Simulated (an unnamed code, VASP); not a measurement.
## MoS2 in two plane-wave programs

One calculation is typed for both programs; each brings its own data sets. How far apart do they land? The cell is taken from a series of runs on this material, whose earlier steps may have relaxed, scaled, displaced or heated it; both programs get it as it stands.

Program: the unnamed code. Level of theory: plane waves, with VASP 6.6.1 beside it; PBEsol. Results are calculated unless marked as measured.

## Step 1: Starting point

The cell holds 3 atoms: 1 Mo and 2 S. Its edges and angles: a = 3.143 Å, b = 3.120 Å, c = 29.504 Å, α = 90.0°, β = 90.0°, γ = 120.2°. Vacuum lies along c.

Coordinates:

```cif
data_structure
_symmetry_space_group_name_H-M 'P 1'
_symmetry_Int_Tables_number 1
_cell_length_a 3.1432
_cell_length_b 3.1198
_cell_length_c 29.5040
_cell_angle_alpha 90.000
_cell_angle_beta 90.000
_cell_angle_gamma 120.247
_cell_volume 249.93
loop_
_atom_site_label
_atom_site_type_symbol
_atom_site_fract_x
_atom_site_fract_y
_atom_site_fract_z
_atom_site_occupancy
Mo1 Mo 0.00000 0.00000 0.33894 1
S2 S 0.33450 0.66899 0.39309 1
S3 S 0.66550 0.33101 0.28479 1
```

## Step 2: unnamed code: zone-centre phonons, PBEsol, pair 1

The unnamed code runs on its PAW soft_1 files.

Second derivatives magnify differences that forces hide, and they need a tight electronic threshold.

The input, input.yaml:

```yaml
crystal:
  lattice:
    - [3.1431599889, 0.0, 0.0]
    - [-1.5715799945, 2.6951053451, 0.0]
    - [0.0, 0.0, 29.504]
  atoms:
    - { symbol: Mo, position: [0.0, 0.0, 0.3389370933] }
    - { symbol: S, position: [0.3344958044, 0.6689916087, 0.3930857961] }
    - { symbol: S, position: [0.6655041956, 0.3310083913, 0.2847883905] }
  periodic: [true, true, false]
kpoints:
  mp_grid: { grid: [15, 15, 1] }
hamiltonian:
  xc: pbesol
  pseudopotentials: { kind: paw, paw: { folder: soft_1 }, xc_functional: pbe }
scf:
  occupations: { method: methfessel_paxton, width: 0.2 }
output:
  eigenvalues: true
phonons:
  method: dfpt
```

Command:

```sh
dft run input.yaml --threads 4 --pin off --max-ram 16384MiB --backend cpu --events-out ev --progress --plain --runs-dir out
```

Numbers of over 12 decimals in the logs are rounded to 6 here.

What it wrote:

```text
Warning: crystal.symmetry: narrowed to the stabiliser of the run's FFT grids — unitary ops 4 → 2. A phonons.method: dfpt run fills in the rows of the dynamical matrix that it does not solve by its symmetry operations, which is exact only for operations that map its FFT grids onto themselves: filled in by any other, the frequencies could depend on the order in which like atoms are typed, or, by more than the grids' own error, on where the crystal sits among the grids' points. Excluded: 2 operations. The run can therefore solve more perturbations, solve them on more k-points, or both, and cost more. [rest of the remark cut]
Engine: dft, aarch64-unknown-linux-gnu
Pseudopotentials: kind: paw
Pseudopotential: Mo, paw, valence charge 14, recommended cutoff 420 eV (normal), soft_1/Mo.paw
Pseudopotential: S, paw, valence charge 6, recommended cutoff 420 eV (normal), soft_1/S.paw
Functional definition: PBEsol
  exchange = pbesol_x
  correlation = pbesol_c
Crystal: 3 atoms, lattice volume = 249.933 Å³
Basis set: ecut = 420 eV, 4851 PW (Γ), exchange–correlation on 48×48×400 points (8 copies of the dense FFT grid, shifted against one another)
Bands: 17, of which v1, the nominal top of the filled ones, is band 13 counted from 1 (12 counted from 0)
Symmetry: 4 space group operations
k-points: 64 of 225 (irreducible under 2 space group operations, time reversal used)
Non-local potential: Mo, projectors of the file, l = 0: 3, l = 1: 2, l = 2: 2, l = 3: 1
Non-local potential: S, projectors of the file, l = 0: 2, l = 1: 2, l = 2: 1
PAW form: soft (Blöchl's): semilocal exchange-correlation on the pseudo side does not see the compensation charge
PAW frozen core: Mo, regenerated for the run's functional, and the local potential with it (the file was generated under x = pbe(κ = 0.804, μ = 0.219515), c = pbe(β = 0.066725))
PAW frozen core: S, regenerated for the run's functional, and the local potential with it (the file was generated under x = pbe(κ = 0.804, μ = 0.219515), c = pbe(β = 0.066725))
PAW one-centre angular grid: Mo, 590 points (default); XC on 64 Gauss nodes
PAW one-centre angular grid: S, 110 points (default); XC on 64 Gauss nodes
Initial density: superposition of atomic densities (neutral atoms: chi_scale 0, normalization atom)
Initial wavefunctions: pseudopotential atomic-orbital guess
Functional: x = pbesol(κ = 0.804, μ = 0.123457), c = pbesol(β = 0.046)
SCF iter   1: F=—  HF=-6670.825143 eV  |F-HF|=—  |Δ(HF+E_count)|=         —  Δρ=4.09e-2  dr2=6.74e0  ethr=3.10e-3  ⟨swp⟩=15.9  Hψ=11826  notcnv=0
preconditioner: auto → LDOS  [metal: Δε(μ)=0.080 eV  Ē_g=8.822 eV  σ=0.200 eV  W_gap=0.33  n_scr=16 (ndim 8)  ℏωp=10.0 eV  f_vac=0.753  D(μ)=1.39/eV (n_scr^D=8)  β→1.0]
SCF iter   2: F=—  HF=-6669.789292 eV  |F-HF|=—  |Δ(HF+E_count)|=    1.04e0  S|Δr|=    0.00e0  Δρ=2.62e-2  dr2=1.91e0  ethr=3.10e-3  ⟨swp⟩=4.5  Hψ=3892  notcnv=0
SCF iter   3: F=—  HF=-6669.340892 eV  |F-HF|=—  |Δ(HF+E_count)|=   4.48e-1  S|Δr|=    0.00e0  Δρ=5.87e-3  dr2=1.34e-1  ethr=3.10e-3  ⟨swp⟩=3.1  Hψ=3107  notcnv=0
SCF iter   4: F=—  HF=-6669.317979 eV  |F-HF|=—  |Δ(HF+E_count)|=   2.29e-2  S|Δr|=    0.00e0  Δρ=7.87e-4  dr2=1.79e-3  ethr=5.14e-4  ⟨swp⟩=3.4  Hψ=2661  notcnv=0
SCF iter   5: F=—  HF=-6669.317785 eV  |F-HF|=—  |Δ(HF+E_count)|=   1.94e-4  S|Δr|=    0.00e0  Δρ=2.12e-4  dr2=9.54e-5  ethr=6.87e-6  ⟨swp⟩=3.7  Hψ=2663  notcnv=0
SCF iter   6: F=—  HF=-6669.317837 eV  |F-HF|=—  |Δ(HF+E_count)|=   5.22e-5  S|Δr|=    0.00e0  Δρ=5.67e-5  dr2=4.90e-6  ethr=3.67e-7  ⟨swp⟩=3.8  Hψ=2631  notcnv=0
SCF iter   7: F=—  HF=-6669.317848 eV  |F-HF|=—  |Δ(HF+E_count)|=   1.07e-5  S|Δr|=    0.00e0  Δρ=9.92e-6  dr2=1.37e-7  ethr=1.88e-8  ⟨swp⟩=3.4  Hψ=2315  notcnv=0
SCF iter   8: F=—  HF=-6669.317719 eV  |F-HF|=—  |Δ(HF+E_count)|=   1.29e-4  S|Δr|=    0.00e0  Δρ=1.52e-6  dr2=6.48e-9  ethr=5.26e-10  ⟨swp⟩=3.7  Hψ=2631  notcnv=0
SCF iter   9: F=—  HF=-6669.317719 eV  |F-HF|=—  |Δ(HF+E_count)|=   1.57e-8  S|Δr|=    0.00e0  Δρ=2.68e-7  dr2=1.93e-10  ethr=2.49e-11  ⟨swp⟩=3.8  Hψ=2687  notcnv=0
SCF iter  10: F=—  HF=-6669.317719 eV  |F-HF|=—  |Δ(HF+E_count)|=   3.51e-9  S|Δr|=    0.00e0  Δρ=6.82e-8  dr2=1.09e-11  ethr=1.00e-12  ⟨swp⟩=17.0  Hψ=10887  notcnv=0
SCF iter  11: F=-6669.317719 eV  HF=-6669.317719 eV  |F-HF|=6.91e-11  |Δ(HF+E_count)|=  5.34e-10  S|Δr|=    0.00e0  Δρ=1.27e-8  dr2=3.03e-13  ethr=1.00e-12  ⟨swp⟩=9.7  Hψ=6933  notcnv=0
SCF 1 converged in 11 iterations: F = -6669.317719 eV  dr2 = 3.03e-13
  greatest PAW one-centre occupation: 0.999 electrons in one spin orbital (limit 2), on the Mo atom at site 0 (counted from 0), in its partial waves of l = 0
DFPT response loops at Γ: preconditioner auto → none (partly filled bands, converged f_vac=0.760); β = 0.50; Broyden in place of MSR1
SCF converged after 11 iterations
Stability not checked: this state was not tested for a lower state beside it, because cold or Methfessel-Paxton smearing, or corrected tetrahedra, fill the levels in a way that the test cannot read (fill_not_monotonic; see scf.lower_state_search)
Free energy (F): -6669.317719 eV
Harris-Foulkes:  -6669.317719 eV  (|F-HF|=6.91e-11)
Internal energy: -6669.315277 eV  (E = F + TS)
E sigma→0 (E₀):  -6669.317108 eV
Entropy (-TS):   -0.002442 eV (-0.814 meV/atom)
Fermi energy:    -5.077358 eV
Step filling:    the computed levels leave a gap of 0.0553 eV = 0.3 smearing widths at the electron count; against every level under it full and every level over it empty, smearing changes F+E_penalty+E_count by -0.842 meV and its σ→0 estimate by -0.232 meV
--- Per-component energies (eV) ---
  E_band       = -577.271873
  E_kinetic    = 633.890560
  E_local      = -44557.622932  (includes V_loc(G=0)·N_el)
  E_nonlocal   = 219.367799
  E_hartree    = 21845.684066
  E_xc         = -351.254805
  E_vxc        = -384.399225  (∫ρ·V_xc dr)
  E_paw        = -4338.655771  (= ΣΔE_a)
  E_vpaw       = -179.876264  (= ΣTr[D̂ρ^β])
  E_aug_tail   = 0.000042  (compensation charges beyond the density's cutoff)
  E_ewald      = 19878.942566
  E_core_change = 0.333199  (= ΣΔE_core)
  E_smearing   = -0.002442  (= −TS)
  E_closure    = 0.000000  (closes the sum)
  Σ components = -6669.317719   (vs F -6669.317719, Δ=0.00e0)
--- Band table (eV; the first three rows and the last of 64) ---
  k-point 0: bands = [... 9 lower, -8.2474, -6.2634, -6.0590, -5.9551, -5.1775, -5.1000, -1.8193, -1.7878]
  k-point 1: bands = [... 9 lower, -7.9289, -6.4668, -6.3274, -6.1603, -5.0142, -4.9285, -2.0513, -1.8625]
  k-point 2: bands = [... 9 lower, -7.7311, -7.2207, -6.7394, -6.2268, -4.8888, -4.5706, -2.5285, -1.9343]
  k-point 63: bands = [... 9 lower, -9.3248, -9.0592, -8.0247, -5.4506, -4.9082, -3.3151, -2.9301, -1.0161]
--- Phonons (Γ-DFPT): 9 representative perturbations + reference, on 64 of 225 k-points (Σ response iterations 42) ---
  ASR residual: 2.853e-5 → 0.000e0 eV/Å²; symmetrization residual: 1.406e-5 eV/Å²
  The last average, over the group as it would stand without the narrowing to the FFT grids, took up to 2.986e-6 eV/Å² of the zone centre's force constants
  ASR residual per site (eV/Å²): 2.85e-5 8.84e-6 7.97e-6
  Γ frequencies (cm⁻¹): 0.00 0.00 0.00 229.16 238.39 261.64 262.52 360.37 402.09
  non-analytic LO–TO correction: not included (Born effective charges unavailable; polar crystals: no LO–TO splitting at Γ)
```

Elapsed: 66 s, on 4 threads of Arm Neoverse V2, shared host; peak memory 1.2 GiB.

(Continued in part 2 of 3.)

[Lines on the potential files, build, host, timing and source positions are cut from VASP's logs without a mark.]

[Logs are printed without paths, hosts, clocks, repeated set-up lines and the standing remarks that a program may print on its own settings, such as how far it seeks lower states.]

[Hosts, paths, dates, database ids (printed as entryN), source tags and the programs' standing remarks are cut or masked in the printed files.]

[VASP runs that did not converge can be left out without a line of their own.]
